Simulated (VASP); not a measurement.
Output of a VASP run:

File OUTCAR:
```
 ion  position               nearest neighbor table
   1  0.000  0.000  0.750-   3 3.21   6 3.21   3 3.21   6 3.21   3 3.21   6 3.21
   2  0.000  0.000  0.250-   4 3.21   5 3.21   4 3.21   5 3.21   4 3.21   5 3.21
   3  0.333  0.667  0.952-   4 2.91   4 2.91   4 2.91   6 3.09   1 3.21   1 3.21   1 3.21
   4  0.667  0.333  0.048-   3 2.91   3 2.91   3 2.91   5 3.09   2 3.21   2 3.21   2 3.21
   5  0.667  0.333  0.452-   6 2.91   6 2.91   6 2.91   4 3.09   2 3.21   2 3.21   2 3.21
   6  0.333  0.667  0.548-   5 2.91   5 2.91   5 2.91   3 3.09   1 3.21   1 3.21   1 3.21
  LATTYP: Found a hexagonal cell.
 ALAT       =     4.8706998282
 C/A-ratio  =     1.5710306804
 Subroutine PRICEL returns:
 Original cell was already a primitive cell.
 Subroutine GETGRP returns: Found 24 space group operations
The static configuration has the point symmetry D_3d.
 The point group associated with its full space group is D_6h.
The dynamic configuration has the point symmetry D_3d.
 Subroutine INISYM returns: Found 24 space group operations
 Subroutine IBZKPT returns following result:
 Found     30 irreducible k-points:

 Following reciprocal coordinates:
            Coordinates               Weight
  0.000000  0.000000  0.000000      1.000000
  0.125000 -0.000000  0.000000      6.000000
  0.250000 -0.000000  0.000000      6.000000
  0.375000  0.000000  0.000000      6.000000
  0.500000 -0.000000  0.000000      3.000000
  0.125000  0.125000  0.000000      6.000000
  0.250000  0.125000  0.000000     12.000000
  0.375000  0.125000  0.000000     12.000000
  0.250000  0.250000  0.000000      6.000000
  0.375000  0.250000  0.000000      6.000000
  0.000000  0.000000  0.200000      2.000000
  0.125000 -0.000000  0.200000     12.000000
  0.250000 -0.000000  0.200000     12.000000
  0.375000  0.000000  0.200000     12.000000
  0.500000 -0.000000  0.200000      6.000000
  0.125000  0.125000  0.200000     12.000000
  0.250000  0.125000  0.200000     24.000000
  0.375000  0.125000  0.200000     24.000000
  0.250000  0.250000  0.200000     12.000000
  0.375000  0.250000  0.200000     12.000000
  0.000000  0.000000  0.400000      2.000000
  0.125000 -0.000000  0.400000     12.000000
  0.250000 -0.000000  0.400000     12.000000
  0.375000  0.000000  0.400000     12.000000
  0.500000 -0.000000  0.400000      6.000000
  0.125000  0.125000  0.400000     12.000000
  0.250000  0.125000  0.400000     24.000000
  0.375000  0.125000  0.400000     24.000000
  0.250000  0.250000  0.400000     12.000000
  0.375000  0.250000  0.400000     12.000000
   k-points           NKPTS =     30   k-points in BZ     NKDIM =     30   number of bands    NBANDS=     43
   number of dos      NEDOS =    601   number of ions     NIONS =      6
   total plane-waves  NPLWV =  51200
   dimension x,y,z NGX =    32 NGY =   32 NGZ =   50
   dimension x,y,z NGXF=    64 NGYF=   64 NGZF=  100
   ions per type =               2   4
   PREC   = accura    normal or accurate (medium, high low for compatibility)
   ISTART =      0    job   : 0-new  1-cont  2-samecut
   ICHARG =      2    charge: 1-file 2-atom 10-const
   ISPIN  =      1    spin polarized calculation?
   LNONCOLLINEAR =      F non collinear calculations
   LSORBIT =      F    spin-orbit coupling
   INIWAV =      1    electr: 0-lowe 1-rand  2-diag
   ENCUT  =  400.0 eV  29.40 Ry    5.42 a.u.   7.94  7.94 12.48*2*pi/ulx,y,z
   NELM   =    100;   NELMIN=  2; NELMDL= -5     # of ELM steps
   EDIFF  = 0.1E-06   stopping-criterion for ELM
   LREAL  =      F    real-space projection
   NLSPLINE    = F    spline interpolate recip. space projectors
   LMAXMIX     =    4 max onsite mixed and CHGCAR
   VOSKOWN=      0    Vosko Wilk Nusair interpolation
   EDIFFG = 0.1E-05   stopping-criterion for IOM
   NSW    =      0    number of steps for IOM
   NBLOCK =      1;   KBLOCK =      1    inner block; outer block
   IBRION =     -1    ionic relax: 0-MD 1-quasi-New 2-CG
   NFREE  =      0    steps in history (QN), initial steepest desc. (CG)
   ISIF   =      2    stress and relaxation
   ISYM   =      2    0-nonsym 1-usesym 2-fastsym
   TEIN   =    0.0    initial temperature
...
```

### OSZICAR
```
       N       E                     dE             d eps       ncg     rms          rms(c)
DAV:   1     0.746568181168E+03    0.74657E+03   -0.30239E+04  2588   0.179E+03
DAV:   2     0.567020342175E+02   -0.68987E+03   -0.68049E+03  2580   0.499E+02
DAV:   3    -0.131050528849E+02   -0.69807E+02   -0.69139E+02  3008   0.192E+02
DAV:   4    -0.193060070915E+02   -0.62010E+01   -0.61683E+01  4104   0.438E+01
DAV:   5    -0.196043034760E+02   -0.29830E+00   -0.29709E+00  4256   0.850E+00    0.866E+00
DAV:   6    -0.192481457029E+02    0.35616E+00   -0.97747E-01  3864   0.997E+00    0.418E+00
DAV:   7    -0.191813795092E+02    0.66766E-01   -0.22102E-01  3704   0.442E+00    0.111E+00
DAV:   8    -0.191751333425E+02    0.62462E-02   -0.41831E-02  4128   0.151E+00    0.240E-01
DAV:   9    -0.191751523285E+02   -0.18986E-04   -0.34496E-03  3960   0.427E-01    0.168E-01
DAV:  10    -0.191751940621E+02   -0.41734E-04   -0.30997E-04  3752   0.105E-01    0.496E-02
DAV:  11    -0.191752165162E+02   -0.22454E-04   -0.12416E-04  3512   0.554E-02    0.239E-02
DAV:  12    -0.191752129194E+02    0.35968E-05   -0.11043E-05  4352   0.179E-02    0.549E-03
DAV:  13    -0.191752131681E+02   -0.24874E-06   -0.11346E-06  3104   0.766E-03    0.186E-03
DAV:  14    -0.191752129895E+02    0.17863E-06   -0.10538E-07  2024   0.224E-03    0.272E-04
DAV:  15    -0.191752128053E+02    0.18424E-06   -0.30987E-08  1840   0.168E-03    0.321E-04
DAV:  16    -0.191752129031E+02   -0.97856E-07   -0.15176E-08  1752   0.107E-03
   1 F= -.19175213E+02 E0= -.19175213E+02  d E =0.000000E+00
```

OUTCAR:
```
------------------------ aborting loop because EDIFF is reached ----------------------------------------
  FORCE on cell =-STRESS in cart. coord.  units (eV):
  Direction    XX          YY          ZZ          XY          YZ          ZX
  --------------------------------------------------------------------------------------
  Total       -0.0575898     -0.0575898     -0.0423755      0.0000000     -0.0000000      0.0000000
  in kB       -0.5869038     -0.5869039     -0.4318532      0.0000000     -0.0000000      0.0000000
  external PRESSURE =      -0.5352203 kB  Pullay stress =       0.0000000 kB
  volume of cell :      157.21
      direct lattice vectors                 reciprocal lattice vectors
     4.870699828  0.000000000  0.000000000     0.205309306  0.118535374  0.000000000
    -2.435349914  4.218150115  0.000000000     0.000000000  0.237070747  0.000000000
     0.000000000  0.000000000  7.652018865     0.000000000  0.000000000  0.130684466
  FREE ENERGIE OF THE ION-ELECTRON SYSTEM (eV)
  ---------------------------------------------------
  free  energy   TOTEN  =       -19.1752129031 eV

  energy  without entropy=      -19.1752129031  energy(sigma->0) =      -19.17521290

 total charge

# of ion       s       p       d       tot
------------------------------------------
    1        2.039   5.837   0.282   8.158
    2        2.039   5.837   0.282   8.158
    3        0.889   0.787   9.827  11.502
    4        0.889   0.787   9.827  11.502
    5        0.889   0.787   9.827  11.502
    6        0.889   0.787   9.827  11.502
--------------------------------------------------
tot          7.632  14.821  39.872  62.325
```
(Selected blocks of OUTCAR.)

File POSCAR:
```
CaIn2
1
    4.8706998282    -0.0000000000     0.0000000000
   -2.4353499141     4.2181501151    -0.0000000000
    0.0000000000     0.0000000000     7.6520188653
Ca In
2 4
Direct
  0.0000000000   1.0000000000   0.7500000000
  0.0000000000   0.0000000000   0.2500000000
  0.3333330000   0.6666670000   0.9516078558
  0.6666670000   0.3333330000   0.0483921442
  0.6666670000   0.3333330000   0.4516078558
  0.3333330000   0.6666670000   0.5483921442
```

Question: Reconstruct the remaining input files.

Answer: Several could match; the one computed here: the input of the run itself, PBEsol GGA, plane waves, VASP's PBE PAW potentials (set 64).

### KPOINTS
```
K-points
0
gamma
 8 8 5
```

### INCAR
```
! general
SYSTEM =CaIn2
PREC   =Accurate
ENCUT  =400
LREAL  =.False.
LASPH  =.True.

! electronic loop
EDIFF  =1E-7
NELM   =100
ALGO   =Normal
LMAXMIX=4

! smearing
ISMEAR =-5

! functional
GGA    =PS

! ions
ISIF   =2

! output
LWAVE  =.False.
LCHARG =.True.
LORBIT =11
NEDOS  =601

! other
LEFG   =.True.
```

POTCAR, in this order: Ca_sv In_d (PBE.64 set). Program: vasp_std.

For a metal the tetrahedron method with Blöchl corrections gives inexact stress and forces.

The structure comes from a computed database's CaIn2 entry (P6_3/mmc); how it stands against other phases isn't given here. It was relaxed first.
